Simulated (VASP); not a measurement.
Method: PBE GGA, VASP's PBE PAW potentials (set 64) (plane waves; VASP).

VASP ran on this input.

File POSCAR:
```
Rh
1
    0.0000000000     1.9285270000     1.8847810000
    1.8717380000     0.0000000000     1.8847810000
    1.8717380000     1.9285270000     0.0000000000
Rh
1
Direct
  0.0000000000   0.0000000000   0.0000000000
```

INCAR:
```
SYSTEM = Rh
PREC = Accurate
ENCUT = 400
EDIFF = 1E-6
NELM = 100
ALGO = Normal
LREAL = .FALSE.
LASPH = .TRUE.
ISMEAR = 1
SIGMA = 0.1
GGA = PE
LMAXMIX = 4
LWAVE = .FALSE.
LCHARG = .FALSE.
ISIF = 2
KSPACING = 0.5
KGAMMA = .TRUE.
```

POTCAR, in this order: Rh_pv (PBE.64 set). Program: vasp_std.

What VASP printed:

File OSZICAR:
```
       N       E                     dE             d eps       ncg     rms          rms(c)
DAV:   1     0.950806703896E+02    0.95081E+02   -0.82662E+03  1034   0.122E+03
DAV:   2    -0.641110724492E+01   -0.10149E+03   -0.97113E+02  1039   0.345E+02
DAV:   3    -0.764218443087E+01   -0.12311E+01   -0.12241E+01  1174   0.434E+01
DAV:   4    -0.764954005782E+01   -0.73556E-02   -0.73552E-02  1090   0.348E+00
DAV:   5    -0.764964747044E+01   -0.10741E-03   -0.10741E-03  1165   0.395E-01    0.105E+01
DAV:   6    -0.717213485497E+01    0.47751E+00   -0.11599E+00  1084   0.161E+01    0.376E+00
DAV:   7    -0.715733863991E+01    0.14796E-01   -0.14199E-02  1144   0.147E+00    0.187E+00
DAV:   8    -0.715353542508E+01    0.38032E-02   -0.23768E-03  1069   0.762E-01    0.146E-01
DAV:   9    -0.715347615889E+01    0.59266E-04   -0.43846E-05  1195   0.943E-02    0.115E-02
DAV:  10    -0.715347743240E+01   -0.12735E-05   -0.23832E-06  1042   0.211E-02    0.236E-03
DAV:  11    -0.715347703979E+01    0.39261E-06   -0.93828E-08   584   0.414E-03
   1 F= -.71534770E+01 E0= -.71531281E+01  d E =-.104684E-02
```

### OUTCAR
```
------------------------ aborting loop because EDIFF is reached ----------------------------------------
  FORCE on cell =-STRESS in cart. coord.  units (eV):
  Direction    XX          YY          ZZ          XY          YZ          ZX
  --------------------------------------------------------------------------------------
  Total        1.0923308      0.3060849      0.9303901      0.0000000      0.0000000      0.0000000
  in kB      128.6184000     36.0405029    109.5504018      0.0000000      0.0000000      0.0000000
  external PRESSURE =      91.4031016 kB  Pullay stress =       0.0000000 kB
  volume of cell :       13.61
      direct lattice vectors                 reciprocal lattice vectors
     0.000000000  1.928527000  1.884781000    -0.267131404  0.259265232  0.265282810
     1.871738000  0.000000000  1.884781000     0.267131404 -0.259265232  0.265282810
     1.871738000  1.928527000  0.000000000     0.267131404  0.259265232 -0.265282810
 POSITION                                       TOTAL-FORCE (eV/Angst)
 -----------------------------------------------------------------------------------
      0.00000      0.00000      0.00000         0.000000      0.000000     -0.000000
 -----------------------------------------------------------------------------------
    total drift:                                0.000000     -0.000000      0.000000
  FREE ENERGIE OF THE ION-ELECTRON SYSTEM (eV)
  ---------------------------------------------------
  free  energy   TOTEN  =        -7.1534770398 eV

  energy  without entropy=       -7.1524301974  energy(sigma->0) =       -7.15312809
```
(Selected blocks of OUTCAR.)

The crystal is fcc Rh with its cell strained to a face-centred orthorhombic one (Fmmm), so the stress differs between the axes. The cell was not relaxed at this level. The run is one of a series of settings (KGAMMA = .TRUE., KSPACING = 0.5, KPOINTS file removed against the base run), some of them coarse on purpose.
